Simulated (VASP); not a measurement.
Set up this calculation in VASP 6.6.1, as the native input.

```yaml
Task: relaxation of cell and atoms
Functional: PBE
Potentials_or_basis: VASP PAW PBE potentials, release 64 (Mg, Cd, Te)
Cutoff: 520 eV
k_mesh: 3 × 3 × 3
Occupations: gaussian, width 0.15 eV
Spin: no spin polarisation
Further_INCAR_settings: PREC = Normal; ALGO = Fast; EDIFF = 0.0001; IBRION = 2; EDIFFG = -0.08; NSW = 24; ISIF = 3
```

The structure of MgCd2Te3 lies in POSCAR:

```
MgCd2Te3
1.0
    3.0136723100      1.7399445200      5.3239982900
   -3.0136723100      1.7399445200      5.3239982900
    0.0000000000     -3.4798890400      5.3239982900
Mg Cd Te
1 2 3
Direct
    0.0000000000      0.0000000000      0.0000000000
    0.6174087500      0.6174087500      0.6174087500
    0.3825912500      0.3825912500      0.3825912500
    0.5000000000      0.0000000000      0.0000000000
    0.0000000000      0.5000000000      0.0000000000
    0.0000000000      0.0000000000      0.5000000000
```

The cell was built by a generator and needn't be a form met in nature.

The input as run:

INCAR

```
PREC = Normal
ENCUT = 520
EDIFF = 1E-4
ISMEAR = 0
SIGMA = 0.15
LREAL = False
LASPH = True
NELM = 60
ALGO = Fast
ISIF = 3
LWAVE = False
LCHARG = False
GGA = PE
IBRION = 2
NSW = 24
EDIFFG = -0.08
```

KPOINTS

```
Automatic mesh
0
Gamma
  3 3 3
```

Potentials or basis: VASP PAW PBE potentials, release 64 (Mg, Cd, Te).

Launch:

```sh
$ cat potpaw_PBE.64/Mg/POTCAR potpaw_PBE.64/Cd/POTCAR potpaw_PBE.64/Te/POTCAR > POTCAR
$ mpirun -np 1 vasp_std > vasp.out
```

Results of the run:

| Property | Result |
| --- | --- |
| Relaxed volume | 29.72 Å³/atom |
| Relaxed cell | a = 5.683 Å, b = 5.683 Å, c = 5.683 Å, α = 81.75°, β = 81.75°, γ = 81.75° |
| Space group after relaxing (to 0.05 Å) | R-3m (No. 166) |
| Energy gained by relaxing | 395.2 meV/atom |
| Ionic steps | 20 |
| Pressure after relaxing | 0.0 GPa |
| Largest force after relaxing | 0.043 eV/Å |
| Band gap on the k mesh | none (metal or under the smearing width) |

Caveat: the k mesh is coarse (spacing up to 0.42 Å⁻¹), so the values aren't converged; the relaxation stopped at a loose force limit of 0.08 eV/Å, so its end isn't a converged minimum.

It took 4.6 min on 1 thread of Intel(R) Xeon(R) Platinum 8259CL CPU @ 2.50GHz (Skylake/Cascade Lake), with other jobs on the host, peak memory 0.23 GiB.
